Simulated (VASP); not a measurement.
```xyz
1
Lattice="-1.9966 1.9966 1.9966 1.9966 -1.9966 1.9966 1.9966 1.9966 -1.9966" Properties=species:S:1:pos:R:3 pbc="T T T"
Cs     0.0000     0.0000     0.0000
```

All values below come from LDA (Ceperley-Alder, Perdew-Zunger), VASP's LDA PAW potentials (set 64) (plane waves; VASP 6.6.1). Run with 500 eV cut-off, 13×13×13 Γ-centred mesh, first-order Methfessel-Paxton smearing of 0.10 eV, potentials Cs_sv.

Energy and stress use the plane-wave basis of the starting cell.

**Question.** The ions, cell shape and volume at an external pressure of 20.0 GPa are relaxed. Give the cell that the relaxation ends in.

**Answer.** 
```xyz
1
Lattice="-1.8951 1.8951 1.8951 1.8951 -1.8951 1.8951 1.8951 1.8951 -1.8951" Properties=species:S:1:pos:R:3 pbc="T T T"
Cs     1.8951    -1.8951     1.8951
```
Space group Im-3m (229), at a tolerance of 0.03 Å.

**Question.** How do energy and volume change from the first to the last step?

**Answer.** The energy (σ→0) changes by +406.2 meV/atom and the volume by -14.5 %, in 4 ionic steps.

The compound is Cs in the bcc structure. This run relaxes it under an external pressure of 20 GPa. Symmetry was kept, so distortions that lower it aren't found. Real caesium leaves the bcc structure at a far lower pressure, so the bcc cell here is hypothetical.
